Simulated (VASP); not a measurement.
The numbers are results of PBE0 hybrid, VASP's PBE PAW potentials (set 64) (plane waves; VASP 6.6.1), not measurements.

VASP ran on this input.

INCAR:
```
SYSTEM = CdSe
PREC = Accurate
ENCUT = 300
EDIFF = 1E-6
NELM = 100
ALGO = Normal
LREAL = .FALSE.
LASPH = .TRUE.
ISMEAR = 0
SIGMA = 0.01
GGA = PE
AEXX = 0.25
HFRCUT = -1
LHFCALC = .TRUE.
PRECFOCK = Fast
ISYM = 3
LMAXMIX = 4
LWAVE = .FALSE.
LCHARG = .FALSE.
ISIF = 2
```

**KPOINTS**
```
kpoints
0
G
  3 3 3
0 0 0
```

POSCAR:
```
CdSe
4.2608220
  0.0000000000   0.7071067508   0.7071067508
  0.7071067508   0.0000000000   0.7071067508
  0.7071067508   0.7071067508   0.0000000000
Cd Se
1 1
Cartesian
  0.0000000000   0.0000000000   0.0000000000
  1.0606601261   1.0606601261   1.0606601261
```

POTCAR, in this order: Cd Se (PBE.64 set). Program: vasp_std.

At this cut-off the stress carries a Pulay error, which pulls relaxed volumes low. The gap is read on the run's mesh, which includes Γ, where both band edges of zinc-blende CdSe lie.

Q: Estimate the energy per atom (σ→0), pressure, band gap (on the k-mesh).

A: 
The energy per atom (σ→0) comes out as -3.583 eV/atom and the band gap (on the k-mesh) is 2.38 eV. The pressure is 41.5 kbar.

OSZICAR:
```
...
DAV:  14    -0.716509562223E+01   -0.18195E-04   -0.14977E-05   114   0.328E-02    0.730E-02
DAV:  15    -0.716510848174E+01   -0.12860E-04   -0.69345E-06   109   0.211E-02    0.424E-02
DAV:  16    -0.716511625783E+01   -0.77761E-05   -0.31217E-06   114   0.135E-02    0.250E-02
DAV:  17    -0.716512061306E+01   -0.43552E-05   -0.14297E-06    98   0.873E-03    0.150E-02
DAV:  18    -0.716512295711E+01   -0.23440E-05   -0.69223E-07    90   0.593E-03    0.917E-03
DAV:  19    -0.716512419471E+01   -0.12376E-05   -0.34647E-07    77   0.416E-03    0.577E-03
DAV:  20    -0.716512484134E+01   -0.64664E-06   -0.17196E-07    72   0.290E-03
   1 F= -.71651248E+01 E0= -.71651248E+01  d E =-.134167E-46
```

The structure is zinc-blende CdSe from a computed database's entry, with its cell rescaled, so the pressure reflects the chosen volume; how it stands against other phases isn't given here. The cell was not relaxed at this level. The k-mesh is coarse (spacing up to 0.60 per Å, 2π included), so the numbers may not be converged in it. The run is one of a series of settings (KPOINTS 3×3×3 Γ-centred mesh against the base run), some of them coarse on purpose.
